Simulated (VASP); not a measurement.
# Cr (P1) in VASP: further runs

Cr is run at these levels: PBEsol; tasks: single point.

Everything below comes from runs of VASP 6.6.1. Logs are shortened: lines on timing, memory, paths and dates and some standing lists are left out, and cuts for length are marked.

### 1 The cell of the first run

The typed cell holds 16 atoms: a = 5.694 Å, b = 5.694 Å, c = 5.694 Å, α = 90.00°, β = 90.00°, γ = 90.00°.

### 2 Single point, PBEsol

The input, INCAR:

```
PREC = Accurate
ENCUT = 520
EDIFF = 1E-6
ISMEAR = -1
SIGMA = 0.24
LREAL = Auto
LASPH = T
NELM = 80
ALGO = Normal
ISIF = 2
LWAVE = F
LCHARG = F
GGA = PS
NBANDS = 110
```

The input, KPOINTS:

```
regular mesh
0
Gamma
  2 2 2
```

The input, POSCAR:

```
Cr
1.0
    5.6944480000      0.0000000000      0.0000000000
    0.0000000000      5.6944480000      0.0000000000
    0.0000000000      0.0000000000      5.6944480000
Cr
16
Direct
   -0.0666789828      0.0484507015     -0.0682594696
    0.4358631425      0.0274477877     -0.1288272366
   -0.0409872915      0.5222104056     -0.1044350567
   -0.0288877868      0.0549833803      0.4128934007
    0.2363179012      0.2861910408      0.1356584519
    0.4074670627      0.5587723340     -0.1110028575
    0.4655587337      0.0545970391      0.3848836621
    0.7331351520      0.2759354375      0.1411199119
   -0.0428663147      0.5330806428      0.3996348724
    0.1979471935      0.8023429137      0.1628603861
    0.1753637929      0.2904407943      0.6484561805
    0.4484894761      0.5519059969      0.3829870779
    0.7224405245      0.7596170867      0.1392584496
    0.7125888234      0.3291802823      0.6593264176
    0.1917481730      0.8178492454      0.6490181313
    0.7535058710      0.7564034301      0.6132288854
```

Potentials or basis: VASP PAW PBE potentials, release 64 (Cr_pv).

On the command line:

```bash
> cat potpaw_PBE.64/Cr_pv/POTCAR > POTCAR
> mpirun -np 1 vasp_std > vasp.out
```

OUTCAR:

```text
PREC = Accurate
   ENCUT = 520
   EDIFF = 1E-6
   ISMEAR = -1
   LREAL = Auto
   LASPH = T
   NELM = 80
   ISIF = 2
   GGA = PS

 ion  position               nearest neighbor table
   1  0.933  0.048  0.932-   8 2.10  13 2.35  10 2.44   5 2.48  11 2.53  15 2.55  14 2.56  16 2.67
                             3 2.71   4 2.75   2 2.86   2 2.88   4 2.96   3 3.01
   2  0.436  0.027  0.871-  15 2.23   5 2.39  11 2.46  10 2.50  14 2.63   6 2.68   8 2.69  13 2.71
                             7 2.78  16 2.79   1 2.86   1 2.88   7 2.93   6 3.03
   3  0.959  0.522  0.896-  14 2.23  11 2.29  13 2.36   8 2.36  16 2.39   5 2.48  15 2.56   6 2.56
                            10 2.59   1 2.71   9 2.82   9 2.87   1 3.01   6 3.15
   4  0.971  0.055  0.413-  11 2.22  15 2.28  16 2.39  10 2.40   8 2.41   5 2.55  14 2.56  13 2.69
                             9 2.72   1 2.75   7 2.82   7 2.88   1 2.96   9 2.97
   5  0.236  0.286  0.136-   6 2.31   7 2.34   2 2.39  12 2.39   1 2.48   3 2.48   4 2.55   9 2.60
                            10 2.77  11 2.80   8 2.83   8 2.87  11 2.94  10 2.95
   6  0.407  0.559  0.889-   5 2.31  15 2.36  10 2.40  11 2.44  14 2.54  13 2.56   3 2.56   2 2.68
                            16 2.76  12 2.82   8 2.85  12 2.89   2 3.03   3 3.15
   7  0.466  0.055  0.385-   5 2.34   8 2.42  10 2.45  15 2.55  11 2.61  14 2.62  13 2.63  16 2.69
                             2 2.78   4 2.82  12 2.83  12 2.86   4 2.88   2 2.93
   8  0.733  0.276  0.141-   1 2.10   3 2.36   4 2.41   7 2.42   9 2.44  12 2.64   2 2.69  13 2.75
                            14 2.76   5 2.83   6 2.85   5 2.87  13 2.94  14 2.97
   9  0.957  0.533  0.400-  16 2.11  11 2.34  14 2.34  13 2.38   8 2.44  10 2.46  15 2.54   5 2.60
                             4 2.72  12 2.80   3 2.82   3 2.87  12 2.90   4 2.97
  10  0.198  0.802  0.163-  12 2.37   4 2.40   6 2.40   1 2.44   7 2.45   9 2.46   2 2.50   3 2.59
                            13 2.72   5 2.77  15 2.77  15 2.93   5 2.95  13 3.00
  11  0.175  0.290  0.648-   4 2.22   3 2.29   9 2.34   6 2.44   2 2.46   1 2.53   7 2.61  12 2.63
                            14 2.65  15 2.69   5 2.80   5 2.94  15 3.00  14 3.07
  12  0.448  0.552  0.383-  10 2.37   5 2.39  13 2.40  16 2.47  14 2.52  15 2.59  11 2.63   8 2.64
                             9 2.80   6 2.82   7 2.83   7 2.86   6 2.89   9 2.90
  13  0.722  0.760  0.139-   1 2.35   3 2.36   9 2.38  12 2.40   6 2.56   7 2.63   4 2.69  16 2.70
                             2 2.71  10 2.72   8 2.75   8 2.94  10 3.00  16 3.00
  14  0.713  0.329  0.659-   3 2.23   9 2.34  16 2.46  12 2.52   6 2.54   1 2.56   4 2.56   7 2.62
                             2 2.63  11 2.65   8 2.76   8 2.97  11 3.07
  15  0.192  0.818  0.649-   2 2.23   4 2.28   6 2.36  16 2.53   9 2.54   1 2.55   7 2.55   3 2.56
                            12 2.59  11 2.69  10 2.77  10 2.93  11 3.00
  16  0.754  0.756  0.613-   9 2.11   4 2.39   3 2.39  14 2.46  12 2.47  15 2.53   1 2.67   7 2.69
                            13 2.70   6 2.76   2 2.79  13 3.00

  LATTYP: Found a simple cubic cell.
 ALAT       =     5.6944480000

  Lattice vectors:

 A1 = (   5.6944480000,   0.0000000000,   0.0000000000)
 A2 = (   0.0000000000,   5.6944480000,   0.0000000000)
 A3 = (   0.0000000000,   0.0000000000,   5.6944480000)

Analysis of symmetry for initial positions (statically):
=====================================================================
 Subroutine PRICEL returns:
 Original cell was already a primitive cell.

 Routine SETGRP: Setting up the symmetry group for a
 simple cubic supercell.

 Subroutine GETGRP returns: Found  1 space group operations
 (whereof  1 operations were pure point group operations)
 out of a pool of 48 trial point group operations.

The static configuration has the point symmetry C_1 .

Analysis of symmetry for dynamics (positions and initial velocities):
=====================================================================
 Subroutine PRICEL returns:
 Original cell was already a primitive cell.

[... 44 lines left out ...]
   POTIM  = 0.5000    time-step for ionic-motion
   TEBEG  =    0.0;   TEEND  =   0.0 temperature during run
   PSTRESS=    0.0 pullay stress
   NELECT =     192.0000    total number of electrons
   NUPDOWN=      -1.0000    fix difference up-down
   EMIN   =  10.00;   EMAX   =-10.00  energy-range for DOS
   EFERMI =   0.00;   METHOD = LEGACY
   ISMEAR =    -1;   SIGMA  =   0.24  broadening in eV -4-tet -1-fermi 0-gaus
   EFERMI_NEDOS =   21; number of points for ismear=-14 and -15
   IALGO  =     38    algorithm
   IMIX   =      4    mixing-type and parameters
     AMIX     =   0.40;   BMIX     =  1.00
     AMIX_MAG =   1.60;   BMIX_MAG =  1.00
  volume/ion in A,a.u.               =      11.54        77.88
  Fermi-wavevector in a.u.,A,eV,Ry     =   1.658531  3.134169 37.425889  2.750725
  Thomas-Fermi vector in A             =   2.746096
   LORBIT       =      0    0 simple, 1 ext, 2 COOP (PROOUT), +10 PAW based schemes
   GGA     = PS    functional components
   LHFCALC =     F    Hartree Fock is set to
   AEXX    =    0.0000 exact exchange contribution
   IVDW    =     0    specifies the selected vdW correction
   LEPSILON=     F    determine dielectric tensor
   LRPA    =     F    only Hartree local field effects (RPA)
 non-spin polarized calculation
  energy-cutoff  :      520.00
  volume of cell :      184.65
 maximum number of plane-waves:      4972
   NGX = 21   NGY = 21   NGZ = 21

 number of electron     192.0000070 magnetization

 Free energy of the ion-electron system (eV)
  ---------------------------------------------------
  ext. energy  EPLUGINS =         0.00000000
  ---------------------------------------------------
  free energy    TOTEN  =      -162.15035738 eV

  energy without entropy =     -159.25453841  energy(sigma->0) =     -160.70244790

 E-fermi :  10.7816     XC(G=0): -13.7920

 val. band max:       10.7770199046   @ k =   0.5000   0.0000   0.5000
 cond. band min:      10.8121245987   @ k =   0.0000   0.5000   0.5000
 fundamental gap:      0.0351046941
 Fermi energy:        10.7815514240

 k-point     1 :       0.0000    0.0000    0.0000
  band No.  band energies     occupation
      1     -32.7657      2.00000
      2     -32.7546      2.00000
      3     -32.6746      2.00000
      4     -32.6588      2.00000
      5     -32.6129      2.00000
      6     -32.5989      2.00000
[... 877 lines left out ...]
    107      11.9594      0.01467
    108      12.0306      0.01092
 [bands above 108 left out]

------------------------ aborting loop because EDIFF is reached ----------------------------------------

  FORCE on cell =-STRESS in cart. coord.  units (eV):
  Direction    XX          YY          ZZ          XY          YZ          ZX
  --------------------------------------------------------------------------------------
  -------------------------------------------------------------------------------------
  Total       -0.9733910     -0.1393702     -3.2189951      0.6080187     -0.0106758     -0.0955498
  in kB       -8.4458433     -1.2092767    -27.9303260      5.2756092     -0.0926311     -0.8290592
  external PRESSURE =     -12.5284820 kB  Pullay stress =       0.0000000 kB

 VOLUME and BASIS-vectors are now :
 -----------------------------------------------------------------------------
  energy-cutoff  :      520.00
  volume of cell :      184.65
      direct lattice vectors                 reciprocal lattice vectors
     5.694448000  0.000000000  0.000000000     0.175609646  0.000000000  0.000000000
     0.000000000  5.694448000  0.000000000     0.000000000  0.175609646  0.000000000
     0.000000000  0.000000000  5.694448000     0.000000000  0.000000000  0.175609646

 POSITION                                       TOTAL-FORCE (eV/Angst)
 -----------------------------------------------------------------------------------
      5.31475      0.27590      5.30575         1.147521     -1.239812     -1.829315
      2.48200      0.15630      4.96085         1.179456      0.796364      0.918771
      5.46105      2.97370      5.09975        -0.492199      1.291084      0.713681
      5.52995      0.31310      2.35120        -1.081935     -0.663336     -0.787305
      1.34570      1.62970      0.77250        -1.001127      0.261591      0.908737
      2.32030      3.18190      5.06235         2.305314     -0.595800      0.064932
[... 8 lines left out ...]
      1.09190      4.65720      3.69580         1.155674     -1.189425     -0.136525
      4.29080      4.30730      3.49200        -2.823962      2.501999      1.499104
 -----------------------------------------------------------------------------------
    total drift:                               -0.015929     -0.014695      0.000263

  FREE ENERGIE OF THE ION-ELECTRON SYSTEM (eV)
  ---------------------------------------------------
  free  energy   TOTEN  =      -162.1503573838 eV

  energy  without entropy=     -159.2545384082  energy(sigma->0) =     -160.70244790
```

It took 5.5 min on 1 thread of Intel Xeon Platinum 8559C (Emerald Rapids), shared host; peak memory 0.31 GiB.

What came out:

| Property | Result |
| --- | --- |
| Free energy | -162.1504 eV |
| Pressure | -1.3 GPa |
| Largest force | 4.060 eV/Å |
| Band gap on the k mesh | zero (bands 96 and 97 overlap by 0.17 eV) |

Forces on the atoms (eV/Å):
```
Cr   1.148 -1.240 -1.829
Cr   1.179  0.796  0.919
Cr  -0.492  1.291  0.714
Cr  -1.082 -0.663 -0.787
Cr  -1.001  0.262  0.909
Cr   2.305 -0.596  0.065
Cr   0.247 -0.502  0.408
Cr  -1.903  0.630  0.685
Cr   0.877  0.251 -1.200
Cr   0.830 -0.418 -0.716
Cr   2.505  0.301 -0.215
Cr   0.175 -0.406  0.432
Cr  -1.371  1.501 -0.096
Cr  -1.748 -2.521 -0.651
Cr   1.156 -1.189 -0.137
Cr  -2.824  2.502  1.499
```

Levels at points of the mesh, in eV from the Fermi level:
| k point | band 93 | band 94 | band 95 | band 96 | band 97 | band 98 | band 99 | band 100 |
| --- | --- | --- | --- | --- | --- | --- | --- | --- |
| (0.00, 0.00, 0.00) | -0.18 | -0.16 | 0.04 | 0.14 | 0.40 | 0.68 | 0.83 | 0.84 |
| (0.50, 0.00, 0.00) | -0.63 | -0.49 | -0.21 | -0.05 | 0.11 | 0.33 | 0.41 | 0.48 |
| (0.00, 0.50, 0.00) | -0.44 | -0.40 | -0.26 | -0.18 | -0.03 | 0.06 | 0.29 | 0.48 |
| (0.00, 0.00, 0.50) | -0.56 | -0.53 | -0.19 | -0.09 | -0.02 | 0.08 | 0.39 | 0.50 |
| (0.50, 0.50, 0.00) | -0.55 | -0.47 | -0.36 | -0.26 | 0.09 | 0.22 | 0.40 | 0.46 |
| (0.00, 0.50, 0.50) | -0.55 | -0.23 | -0.19 | -0.09 | 0.03 | 0.14 | 0.21 | 0.32 |
| (0.50, 0.00, 0.50) | -0.52 | -0.30 | -0.30 | -0.20 | 0.00 | 0.13 | 0.36 | 0.47 |
| (0.50, 0.50, 0.50) | -1.32 | -1.22 | -1.08 | -0.94 | 0.53 | 0.63 | 0.78 | 0.80 |

Caveat: the k points lie up to 0.55 Å⁻¹ apart; the atoms stand as in a frame of molecular dynamics; the PAW data sets were made with another functional, which shifts forces and pressure a little; the run has no spin polarisation. Spin polarisation is off, so any magnetic state and its effect on volume and gap are missing.

### 3 Single point, PBEsol

This run uses another cell than the first one, of 12.54 Å³/atom.

The input, INCAR:

```
  PREC = Accurate
  ENCUT = 520
  EDIFF = 1E-7
  ISMEAR = -1
  SIGMA = 0.24
  LREAL = Auto
  LASPH = T
  NELM = 60
  ALGO = Normal
  ISIF = 2
  LWAVE = F
  LCHARG = T
  GGA = PS
  LELF = T
  LVHAR = T
  NBANDS = 110
```

The input, KPOINTS:

```
Automatic mesh
0
Gamma
  2 2 2
```

The input, POSCAR:

```
Cr
1.0
    5.8544430000      0.0000000000      0.0000000000
    0.0000000000      5.8544430000      0.0000000000
    0.0000000000      0.0000000000      5.8544430000
Cr
16
Direct
   -0.0415923428      0.0480489775      0.0141943478
    0.4769369178     -0.0640368349      0.0019301580
   -0.0009565385      0.4568837719      0.0207876309
    0.0270392931     -0.0299601516      0.4886715952
    0.2854584117      0.2029569679      0.2569843109
    0.5089467948      0.5405125646     -0.0120762983
    0.5119701396     -0.0278421021      0.5404100783
    0.6468762272      0.2182957456      0.2539951281
    0.0289352890      0.4176827753      0.4572766359
    0.2281002650      0.7217424442      0.1984475722
    0.2587436584      0.2291422087      0.8272691356
    0.4675081814      0.4917974263      0.5622738149
    0.7661189971      0.7175746694      0.2718789815
    0.7301463179      0.2417992625      0.8034923220
    0.2201575795      0.7100760909      0.6741888169
    0.7875557077      0.7715507692      0.7251757341
```

Potentials or basis: VASP PAW PBE potentials, release 64 (Cr_pv).

On the command line:

```bash
> cat potpaw_PBE.64/Cr_pv/POTCAR > POTCAR
> mpirun -np 1 vasp_std > vasp.out
```

It took 8.2 min on 1 thread of Intel Xeon Platinum 8559C (Emerald Rapids), shared host; peak memory 0.38 GiB.

It converged, with:

| Property | Result |
| --- | --- |
| Free energy | -157.3396 eV |
| Pressure | -10.0 GPa |
| Largest force | 2.744 eV/Å |
| Band gap on the k mesh | zero (bands 96 and 97 overlap by 0.26 eV) |

Forces in eV/Å, atoms in the order of the input:
```
Cr   0.503 -2.665  0.417
Cr   0.798  0.653 -0.411
Cr  -0.515  1.743 -0.411
Cr  -1.213  1.155 -0.017
Cr  -0.485  0.695  0.424
Cr   0.132 -1.195  0.690
Cr  -0.422 -0.355 -0.621
Cr   1.896  0.747  0.400
Cr  -1.142  0.629  0.919
Cr   0.048 -0.008  1.550
Cr  -0.391 -0.068 -1.980
Cr   1.639 -0.781 -1.979
Cr  -0.639  0.099 -0.567
Cr   0.328  0.001 -1.759
Cr  -0.174  0.408  2.561
Cr  -0.363 -1.059  0.783
```

Stress tensor (GPa, compression positive):
```
 -8.56  -1.06  -0.70
 -1.06  -9.23  -1.06
 -0.70  -1.06 -12.34
```

Levels at points of the mesh, in eV from the Fermi level:
| k point | band 93 | band 94 | band 95 | band 96 | band 97 | band 98 | band 99 | band 100 |
| --- | --- | --- | --- | --- | --- | --- | --- | --- |
| (0.00, 0.00, 0.00) | -0.07 | 0.10 | 0.14 | 0.26 | 0.27 | 0.37 | 0.50 | 0.60 |
| (0.50, 0.00, 0.00) | -0.26 | -0.19 | -0.08 | -0.07 | 0.08 | 0.16 | 0.23 | 0.25 |
| (0.00, 0.50, 0.00) | -0.29 | -0.18 | -0.12 | 0.02 | 0.06 | 0.18 | 0.28 | 0.33 |
| (0.00, 0.00, 0.50) | -0.28 | -0.24 | -0.13 | -0.04 | 0.00 | 0.18 | 0.21 | 0.26 |
| (0.50, 0.50, 0.00) | -0.44 | -0.38 | -0.27 | -0.15 | 0.00 | 0.05 | 0.17 | 0.29 |
| (0.00, 0.50, 0.50) | -0.43 | -0.29 | -0.19 | -0.10 | 0.07 | 0.10 | 0.20 | 0.25 |
| (0.50, 0.00, 0.50) | -0.38 | -0.28 | -0.20 | -0.10 | 0.01 | 0.07 | 0.11 | 0.19 |
| (0.50, 0.50, 0.50) | -0.64 | -0.52 | -0.48 | -0.30 | 0.00 | 0.07 | 0.30 | 0.32 |

Caveat: the k points lie up to 0.54 Å⁻¹ apart; the highest band is partly filled, so the run has too few bands; the PAW data sets were made with another functional, which shifts forces and pressure a little; the run has no spin polarisation. Spin polarisation is off, so any magnetic state and its effect on volume and gap are missing.

### 4 Single point, PBEsol

This run uses another cell than the first one, of 12.54 Å³/atom.

The input, INCAR:

```
SYSTEM = Cr
ALGO = Normal
EDIFF = 1E-7
ENCUT = 520
GGA = PS
ISIF = 2
ISMEAR = -1
LASPH = .True.
LCHARG = .False.
LREAL = Auto
LWAVE = .False.
NBANDS = 110
NELM = 80
PREC = Accurate
SIGMA = 0.24
```

The input, KPOINTS:

```
k-points
0
Gamma
  2 2 2
  0 0 0
```

The input, POSCAR:

```
Cr
1.0
    5.8544430000      0.0000000000      0.0000000000
    0.0000000000      5.8544430000      0.0000000000
    0.0000000000      0.0000000000      5.8544430000
Cr
16
Direct
   -0.0844486828      0.0429588263     -0.0359385171
    0.5085880928      0.0042360990     -0.0468362234
    0.0018276717      0.5100399816     -0.0495350284
   -0.0779237239     -0.0280983178      0.4865877078
    0.2408768862      0.2747144348      0.1755077298
    0.5036004279      0.5209547689     -0.0431467178
    0.4675252624      0.0351869512      0.4428089914
    0.7177454798      0.2968343871      0.2246157320
   -0.0305921503      0.4018315662      0.4875442463
    0.2163143445      0.7873678162      0.2310211236
    0.2625185692      0.2738603826      0.7166352119
    0.4069387984      0.5440995839      0.5026097273
    0.7589449586      0.7427692096      0.2614083014
    0.6803379929      0.2639362959      0.7269350816
    0.2050750174      0.7335966889      0.7661019161
    0.6847619833      0.7382085708      0.7694327197
```

On the command line:

```bash
> cat potpaw_PBE.64/Cr_pv/POTCAR > POTCAR
> mpirun -np 1 vasp_std > vasp.out
```

Wall time 5.7 min (1 thread of Intel Xeon Platinum 8559C (Emerald Rapids), shared host); peak memory 0.38 GiB.

The run converged. Its results:

```
Free energy            : -157.4759 eV
Pressure               : -10.0 GPa
Largest force          : 4.549 eV/Å
Band gap on the k mesh : zero (bands 96 and 97 overlap by 0.51 eV)
```

Forces in eV/Å, atoms in the order of the input:
```
Cr   2.125 -0.588  0.605
Cr  -2.315 -0.024  1.620
Cr  -1.206 -0.545  1.762
Cr   1.444  0.775 -0.156
Cr  -0.727 -0.665  1.553
Cr  -2.333 -0.645  3.128
Cr  -0.524 -0.855  0.260
Cr   0.055 -1.286  0.089
Cr   0.197  2.352 -0.369
Cr  -0.033 -0.431  0.071
Cr  -2.208 -1.302  0.000
Cr   1.771 -0.523 -1.929
Cr  -1.208  0.349 -0.566
Cr   2.122 -0.195 -0.766
Cr   0.069  2.234 -1.956
Cr   2.771  1.351 -3.346
```

Stress tensor (GPa, compression positive):
```
 -7.34   2.12  -0.88
  2.12 -10.69  -1.52
 -0.88  -1.52 -12.03
```

Levels at points of the mesh, in eV from the Fermi level:
```csv
k point,band 93,band 94,band 95,band 96,band 97,band 98,band 99,band 100
"(0.00, 0.00, 0.00)",-0.04,0.01,0.11,0.33,0.35,0.44,0.47,0.61
"(0.50, 0.00, 0.00)",-0.25,-0.14,-0.12,-0.04,0.02,0.07,0.32,0.38
"(0.00, 0.50, 0.00)",-0.39,-0.30,-0.10,-0.06,0.06,0.13,0.30,0.39
"(0.00, 0.00, 0.50)",-0.38,-0.27,-0.11,0.12,0.15,0.16,0.27,0.40
"(0.50, 0.50, 0.00)",-0.49,-0.38,-0.28,-0.11,-0.03,0.11,0.17,0.23
"(0.00, 0.50, 0.50)",-0.43,-0.40,-0.25,-0.18,-0.05,0.05,0.20,0.24
"(0.50, 0.00, 0.50)",-0.49,-0.31,-0.28,-0.11,-0.04,0.15,0.28,0.35
"(0.50, 0.50, 0.50)",-0.77,-0.63,-0.51,-0.32,-0.18,0.27,0.32,0.35
```

Caveat: the k points lie up to 0.54 Å⁻¹ apart, too coarse for converged energies and pressures of a metal; the highest band is partly filled, so the run has too few bands; the PAW data sets were made with another functional, which shifts forces and pressure a little; the run has no spin polarisation. Spin polarisation is off, so any magnetic state and its effect on volume and gap are missing.

### 5 Overview

| cell | gap on the mesh (eV) | pressure (GPa) | largest force (eV/Å) |
| --- | --- | --- | --- |
| a = 5.694 Å, 16 atoms, atomic positions A | none | -1.3 | 4.06 |
| a = 5.854 Å, 16 atoms, atomic positions B | none | -10.0 | 2.74 |
| a = 5.854 Å, 16 atoms, atomic positions C | none | -10.0 | 4.55 |

Alike in all rows: task single point; level PBEsol; potentials or basis VASP PAW PBE potentials, release 64 (Cr_pv); no spin polarisation; k mesh 2 × 2 × 2; cutoff (eV) 520; smearing fermi-dirac 0.24 eV.

Caveats: all runs use coarse meshes; the PAW data sets were made with another functional, which shifts forces and pressure a little; the run has no spin polarisation; the highest band is partly filled, so the run has too few bands (at least some runs); the atoms stand as in a frame of molecular dynamics (at least some runs).

Total energies depend on the potentials used, so only differences within one code and one set of settings carry meaning.

The gap in the log of VASP goes by the Fermi energy; the results here count the filled bands.